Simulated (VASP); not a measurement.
A run of VASP 6.6.1 is set up as follows.

The input INCAR:

```
SYSTEM = SrFe2RhF4
PREC     = Accurate       ! precision mode
ENCUT    = 520            ! plane-wave cutoff, eV
EDIFF    = 1E-6           ! SCF threshold, eV
ISMEAR   = 1              ! smearing method
SIGMA    = 0.0115         ! smearing width, eV
LREAL    = .False.        ! projectors in reciprocal space
LASPH    = .True.         ! aspherical terms in the spheres
NELM     = 150            ! most SCF steps
ALGO     = Fast           ! electronic algorithm
ISIF     = 2              ! what is computed and relaxed
LWAVE    = .False.        ! write WAVECAR
LCHARG   = .False.        ! write CHGCAR
ISPIN    = 2              ! spin polarisation
MAGMOM   = 3.5 -3.4 0 0 0 0 0 0.7 ! initial moments
LORBIT   = 11             ! projections on sites
LMAXMIX  = 4              ! l up to which the mixer works
LDAU     = .True.         ! DFT+U
LDAUTYPE = 2            
LDAUL    = 2 -1 -1 -1     ! shell
LDAUU    = 2.05 0 0 0     ! U, eV
LDAUJ    = 0 0 0 0      
LDAUPRINT= 1            
GGA      = PS             ! functional
NBANDS   = 48             ! bands
```

File KPOINTS:

```
Automatic mesh
0
Gamma
  4 5 2
  0.5 0 0.5
```

POSCAR

```
SrFe2RhF4
1.0
    4.1539440000     -0.0568940000     -0.0295350000
   -0.0474260000      3.4160510000      0.0556050000
   -0.0603870000      0.1363860000      8.5247310000
Fe F Sr Rh
2 4 1 1
Direct
    0.5306910000      0.6630880000      0.5322740000
    0.0183430000      0.1636240000      0.2367850000
    0.8210590000      0.6757270000      0.1153350000
    0.3266460000      0.1613970000      0.0529340000
    0.2208510000      0.6624230000      0.3545920000
    0.7319300000      0.1741270000      0.4130440000
    0.8600830000      0.7604510000      0.8951370000
    0.3669480000      0.2520370000      0.6991830000
```

Potentials or basis: VASP PAW PBE potentials, release 64 (Fe, F, Sr_sv, Rh_pv).

Launch:

```bash
$ cat potpaw_PBE.64/Fe/POTCAR potpaw_PBE.64/F/POTCAR potpaw_PBE.64/Sr_sv/POTCAR potpaw_PBE.64/Rh_pv/POTCAR > POTCAR
$ mpirun -np 1 vasp_std > vasp.out
```

(1) What does it give for the pressure?

(2) Estimate the net moment.

(3) What does it give for the largest force?

(4) Estimate the band gap on the k mesh.

Results:

(1) 7.5 GPa.

(2) 1.00 μB per cell.

(3) 6.913 eV/Å.

(4) 0.21 eV, indirect (least direct gap 0.31 eV).

Caveat: the PAW data sets were made with another functional, which shifts forces and pressure a little.

Run time: the PBEsol+U single point behind this (8 atoms in its input) took 3.6 min of wall time on one MPI rank of Intel Xeon 6975P-C (Granite Rapids). The host was shared with other jobs, which can slow a run.
